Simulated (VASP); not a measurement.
Computed with LDA (Ceperley-Alder, Perdew-Zunger), VASP's LDA PAW potentials (set 64) (plane waves; VASP 6.6.1).

VASP ran on this input.

File POSCAR:
```
Li3P
1.0
  4.1218050000   0.0000000000   0.0000000000
 -2.0609020000   3.5695880000   0.0000000000
  0.0000000000   0.0000000000   7.3727230000
Li P
6 2
Cartesian
  0.0000000000   0.0000000000   1.8431807500
  0.0000000000   0.0000000000   5.5295422500
 -0.0000017276   2.3797265232   4.3027211428
  2.0609047276   1.1898614768   3.0700018572
  2.0609047276   1.1898614768   0.6163596428
 -0.0000017276   2.3797265232   6.7563633572
 -0.0000017276   2.3797265232   1.8431807500
  2.0609047276   1.1898614768   5.5295422500
```

**KPOINTS**
```
kpoints
0
Gamma
  5 5 3
0 0 0
```

### INCAR
```
! general
SYSTEM=Li3P
PREC  =Accurate
ENCUT =400
LREAL =.FALSE.   ! projection in real space or not
LASPH =.TRUE.

! electronic loop
EDIFF =1E-6   ! SCF stop (eV)
NELM  =100   ! most electronic steps
ALGO  =Normal   ! blocked Davidson

! smearing
ISMEAR=0   ! Gaussian
SIGMA =0.01

! ions
IBRION=2
NSW   =50   ! most ionic steps
ISIF  =3
EDIFFG=-0.01

! output
LWAVE =.FALSE.
LCHARG=.FALSE.
```

POTCAR, in this order: Li_sv P (LDA.64 set). Program: vasp_std.

Output of the run:

### OUTCAR
```
 ion  position               nearest neighbor table
   1  0.000  0.000  0.250-   7 2.38   7 2.38   7 2.38
   2  0.000  0.000  0.750-   8 2.38   8 2.38   8 2.38
   3  0.333  0.667  0.584-   6 2.45   7 2.46   8 2.68   8 2.68   8 2.68
   4  0.667  0.333  0.416-   5 2.45   8 2.46   7 2.68   7 2.68   7 2.68
   5  0.667  0.333  0.084-   4 2.45   8 2.46   7 2.68   7 2.68   7 2.68
   6  0.333  0.667  0.916-   3 2.45   7 2.46   8 2.68   8 2.68   8 2.68
   7  0.333  0.667  0.250-   1 2.38   1 2.38   1 2.38   6 2.46   3 2.46   4 2.68   5 2.68   4 2.68
                             5 2.68   4 2.68   5 2.68
   8  0.667  0.333  0.750-   2 2.38   2 2.38   2 2.38   5 2.46   4 2.46   6 2.68   3 2.68   6 2.68
                             3 2.68   6 2.68   3 2.68
  LATTYP: Found a hexagonal cell.
 ALAT       =     4.1218050000
 C/A-ratio  =     1.7887122268
 Subroutine PRICEL returns:
 Original cell was already a primitive cell.
 Subroutine GETGRP returns: Found 24 space group operations
The static configuration has the point symmetry D_3d.
 The point group associated with its full space group is D_6h.
The dynamic configuration has the point symmetry D_3d.
 Subroutine INISYM returns: Found 24 space group operations
 Subroutine IBZKPT returns following result:
 Found     10 irreducible k-points:

 Following reciprocal coordinates:
...
```

**OSZICAR**
```
       N       E                     dE             d eps       ncg     rms          rms(c)
DAV:   1     0.135721493860E+03    0.13572E+03   -0.11194E+04   380   0.132E+03
DAV:   2    -0.554057797487E+01   -0.14126E+03   -0.13572E+03   469   0.316E+02
DAV:   3    -0.291511598071E+02   -0.23611E+02   -0.23531E+02   671   0.755E+01
DAV:   4    -0.313020534851E+02   -0.21509E+01   -0.21456E+01   548   0.333E+01
DAV:   5    -0.314689331389E+02   -0.16688E+00   -0.16685E+00   608   0.713E+00    0.569E+00
DAV:   6    -0.306118611723E+02    0.85707E+00   -0.19476E+00   434   0.497E+00    0.371E+00
DAV:   7    -0.305011869918E+02    0.11067E+00   -0.71712E-01   528   0.297E+00    0.167E+00
DAV:   8    -0.304961451321E+02    0.50419E-02   -0.14331E-01   439   0.193E+00    0.442E-01
DAV:   9    -0.304943950002E+02    0.17501E-02   -0.14690E-02   504   0.544E-01    0.191E-01
DAV:  10    -0.304945693960E+02   -0.17440E-03   -0.15556E-03   573   0.238E-01    0.598E-02
DAV:  11    -0.304945608809E+02    0.85151E-05   -0.97572E-05   536   0.507E-02    0.147E-02
DAV:  12    -0.304945611145E+02   -0.23364E-06   -0.53478E-06   597   0.144E-02
   1 F= -.30494561E+02 E0= -.30494561E+02  d E =-.304946E+02
       N       E                     dE             d eps       ncg     rms          rms(c)
DAV:   1    -0.305916592913E+02   -0.97098E-01   -0.12400E+00   380   0.768E+00    0.155E+00
DAV:   2    -0.305565226471E+02    0.35137E-01   -0.28775E-01   574   0.324E+00    0.111E+00
DAV:   3    -0.305429836109E+02    0.13539E-01   -0.31862E-02   422   0.885E-01    0.418E-01
DAV:   4    -0.305419203246E+02    0.10633E-02   -0.46768E-03   658   0.332E-01    0.157E-01
DAV:   5    -0.305418062345E+02    0.11409E-03   -0.78023E-04   514   0.159E-01    0.847E-02
DAV:   6    -0.305417996323E+02    0.66022E-05   -0.20288E-04   511   0.831E-02    0.141E-02
DAV:   7    -0.305417978966E+02    0.17357E-05   -0.40612E-06   469   0.149E-02    0.332E-03
DAV:   8    -0.305417982953E+02   -0.39876E-06   -0.13691E-06   311   0.602E-03
   2 F= -.30541798E+02 E0= -.30541798E+02  d E =-.472372E-01
       N       E                     dE             d eps       ncg     rms          rms(c)
DAV:   1    -0.305499828608E+02   -0.81850E-02   -0.12528E-01   386   0.246E+00    0.488E-01
DAV:   2    -0.305466905644E+02    0.32923E-02   -0.31104E-02   577   0.105E+00    0.360E-01
DAV:   3    -0.305452776315E+02    0.14129E-02   -0.31234E-03   422   0.285E-01    0.137E-01
DAV:   4    -0.305451601428E+02    0.11749E-03   -0.48275E-04   647   0.107E-01    0.497E-02
DAV:   5    -0.305451467520E+02    0.13391E-04   -0.82263E-05   503   0.518E-02    0.269E-02
DAV:   6    -0.305451464722E+02    0.27985E-06   -0.21514E-05   530   0.273E-02    0.569E-03
DAV:   7    -0.305451462302E+02    0.24198E-06   -0.32445E-07   277   0.502E-03
   3 F= -.30545146E+02 E0= -.30545146E+02  d E =-.505851E-01
       N       E                     dE             d eps       ncg     rms          rms(c)
DAV:   1    -0.305451942667E+02   -0.47794E-04   -0.84867E-04   392   0.204E-01    0.408E-02
DAV:   2    -0.305451735811E+02    0.20686E-04   -0.22157E-04   577   0.881E-02    0.306E-02
DAV:   3    -0.305451635078E+02    0.10073E-04   -0.21079E-05   434   0.239E-02    0.115E-02
DAV:   4    -0.305451623613E+02    0.11465E-05   -0.19813E-06   293   0.906E-03    0.475E-03
DAV:   5    -0.305451620360E+02    0.32531E-06   -0.13502E-06   242   0.919E-03
   4 F= -.30545162E+02 E0= -.30545162E+02  d E =-.506009E-01
       N       E                     dE             d eps       ncg     rms          rms(c)
DAV:   1    -0.305455473615E+02   -0.38500E-03   -0.12882E-01   380   0.303E+00    0.626E-02
DAV:   2    -0.305457631586E+02   -0.21580E-03   -0.24382E-03   436   0.377E-01    0.368E-02
DAV:   3    -0.305457586297E+02    0.45289E-05   -0.16739E-04   621   0.851E-02    0.791E-03
DAV:   4    -0.305457593469E+02   -0.71719E-06   -0.66250E-06   506   0.178E-02
   5 F= -.30545759E+02 E0= -.30545759E+02  d E =-.597311E-03
       N       E                     dE             d eps       ncg     rms          rms(c)
DAV:   1    -0.305457191459E+02    0.39484E-04   -0.17127E-01   380   0.350E+00    0.724E-02
DAV:   2    -0.305460079135E+02   -0.28877E-03   -0.32520E-03   436   0.435E-01    0.427E-02
DAV:   3    -0.305460021632E+02    0.57503E-05   -0.22268E-04   621   0.983E-02    0.914E-03
DAV:   4    -0.305460031269E+02   -0.96366E-06   -0.89518E-06   530   0.205E-02
   6 F= -.30546003E+02 E0= -.30546003E+02  d E =-.841091E-03
       N       E                     dE             d eps       ncg     rms          rms(c)
DAV:   1    -0.305460785960E+02   -0.76433E-04   -0.25334E-02   380   0.136E+00    0.395E-02
DAV:   2    -0.305460944674E+02   -0.15871E-04   -0.47077E-04   491   0.174E-01    0.240E-02
DAV:   3    -0.305460819860E+02    0.12481E-04   -0.62715E-05   560   0.443E-02    0.342E-03
DAV:   4    -0.305460823387E+02   -0.35268E-06   -0.48579E-06   481   0.141E-02
   7 F= -.30546082E+02 E0= -.30546082E+02  d E =-.792118E-04
```

OUTCAR:
```
------------------------ aborting loop because EDIFF is reached ----------------------------------------
  FORCE on cell =-STRESS in cart. coord.  units (eV):
  Direction    XX          YY          ZZ          XY          YZ          ZX
  --------------------------------------------------------------------------------------
  Total       -0.0130068     -0.0130068      0.0209869     -0.0000000     -0.0000000      0.0000000
  in kB       -0.2017587     -0.2017587      0.3255445     -0.0000000     -0.0000000      0.0000000
  external PRESSURE =      -0.0259910 kB  Pullay stress =       0.0000000 kB
  volume of cell :      103.29
      direct lattice vectors                 reciprocal lattice vectors
     4.061074935 -0.000000009  0.000000000     0.246240224  0.142166819 -0.000000000
    -2.030536982  3.516994218  0.000000000     0.000000001  0.284333706  0.000000000
     0.000000000 -0.000000000  7.231629461    -0.000000000 -0.000000000  0.138281421
 POSITION                                       TOTAL-FORCE (eV/Angst)
 -----------------------------------------------------------------------------------
      0.00000     -0.00000      1.80791         0.000000      0.000000      0.000000
      0.00000     -0.00000      5.42372         0.000000     -0.000000      0.000000
     -0.00000      2.34466      4.23060         0.000000     -0.000000      0.003341
      2.03054      1.17233      3.00103        -0.000000      0.000000     -0.003341
      2.03054      1.17233      0.61478         0.000000      0.000000      0.003341
     -0.00000      2.34466      6.61685        -0.000000     -0.000000     -0.003341
     -0.00000      2.34466      1.80791        -0.000000      0.000000      0.000000
      2.03054      1.17233      5.42372         0.000000     -0.000000      0.000000
 -----------------------------------------------------------------------------------
    total drift:                               -0.002333      0.001347     -0.000556
  FREE ENERGIE OF THE ION-ELECTRON SYSTEM (eV)
  ---------------------------------------------------
  free  energy   TOTEN  =       -30.5460823387 eV

  energy  without entropy=      -30.5460823387  energy(sigma->0) =      -30.54608234

 reached required accuracy - stopping structural energy minimisation
```
(Selected blocks of OUTCAR.)

File CONTCAR:
```
Li3P
   1.00000000000000
     4.0610749347072748   -0.0000000085339176    0.0000000000000000
    -2.0305369821111534    3.5169942178380249    0.0000000000000000
     0.0000000000000000   -0.0000000000000000    7.2316294614580094
  Li              P
     6     2
Direct
     0.0000000000000000    0.0000000000000000    0.2500000000000000
     0.0000000000000000    0.0000000000000000    0.7500000000000000
     0.3333330000000032    0.6666669999999968    0.5850132386209644
     0.6666669999999968    0.3333330000000032    0.4149867613790355
     0.6666669999999968    0.3333330000000032    0.0850132386209645
     0.3333330000000032    0.6666669999999968    0.9149867613790356
     0.3333330000000032    0.6666669999999968    0.2500000000000000
     0.6666669999999968    0.3333330000000032    0.7500000000000000
```

At this cut-off the stress carries a Pulay error, which pulls relaxed volumes low. Energy and stress use the plane-wave basis of the starting cell.

The structure comes from a computed database's Li3P entry (P6_3/mmc); how it stands against other phases isn't given here. This run relaxes it. Symmetry was kept, so distortions that lower it aren't found. The run is one of a series of settings (EDIFFG = -0.01, IBRION = 2, ISIF = 3, NSW = 50 against the base run), some of them coarse on purpose.
